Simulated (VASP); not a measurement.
Method: PBE GGA, VASP's PBE PAW potentials (set 64) (plane waves; VASP).

Input for VASP

POSCAR:
```
V(110) slab
25.4108140
  0.1020530829   0.0000000000   0.0000000000
 -0.0340177073   0.0962165823   0.0000000000
  0.0000000000   0.0000000000   1.0000000147
V
5
Cartesian
  0.0340176878   0.0481082911   0.3381629751
  0.0000000000   0.0000000000   0.4166468334
  0.0340176878   0.0481082911   0.5000000074
  0.0000000000   0.0000000000   0.5833531813
  0.0340176878   0.0481082911   0.6618370396
```

### KPOINTS
```
Automatic mesh
0
Gamma
11 11 1
0 0 0
```

INCAR:
```
# general
SYSTEM  = V(110) slab
PREC    = Normal
ENCUT   = 400   # plane-wave cut-off (eV)
LREAL   = .FALSE.
LASPH   = .TRUE.

# electronic loop
EDIFF   = 1E-6   # SCF stop (eV)
NELM    = 100   # most electronic steps
NELMIN  = 4
ALGO    = Normal   # blocked Davidson
LMAXMIX = 4

# smearing
ISMEAR  = 1   # Methfessel-Paxton
SIGMA   = 0.1   # width (eV)

# functional
GGA     = PE

# output
LWAVE   = .FALSE.
LCHARG  = .FALSE.
LORBIT  = 11
LVHAR   = .TRUE.

# other
LDIPOL  = .TRUE.
IDIPOL  = 3
DIPOL   = 0.5 0.5 0.5
```

POTCAR, in this order: V_sv (PBE.64 set). Program: vasp_std. Read from the step before: WAVECAR.

Task: Estimate the energy per atom (σ→0), band gap (on the k-mesh).

Result: 
| Quantity | Result |
|---|---|
| energy per atom (σ→0) | -8.611 eV/atom |
| band gap (on the k-mesh) | none (metal, semimetal or under 0.01 eV) |

**OSZICAR**
```
       N       E                     dE             d eps       ncg     rms          rms(c)
DAV:   1    -0.430553139569E+02   -0.43055E+02   -0.19443E-03  3814   0.385E-01    0.205E-01
DAV:   2    -0.430641079905E+02   -0.87940E-02   -0.58949E-02  3799   0.217E+00    0.100E+00
DAV:   3    -0.430548796608E+02    0.92283E-02   -0.39115E-02  3797   0.166E+00    0.818E-02
DAV:   4    -0.430549107764E+02   -0.31116E-04   -0.74414E-04  3499   0.212E-01    0.190E-02
DAV:   5    -0.430549150438E+02   -0.42675E-05   -0.48915E-05  3752   0.521E-02    0.466E-03
DAV:   6    -0.430549156206E+02   -0.57671E-06   -0.18375E-06  2581   0.796E-03
   1 F= -.43054916E+02 E0= -.43055253E+02  d E =0.101362E-02
```

The cell is a thin slab with vacuum, built from V (bcc): (110) face. The run is not spin-polarised, so no magnetic state was tried.
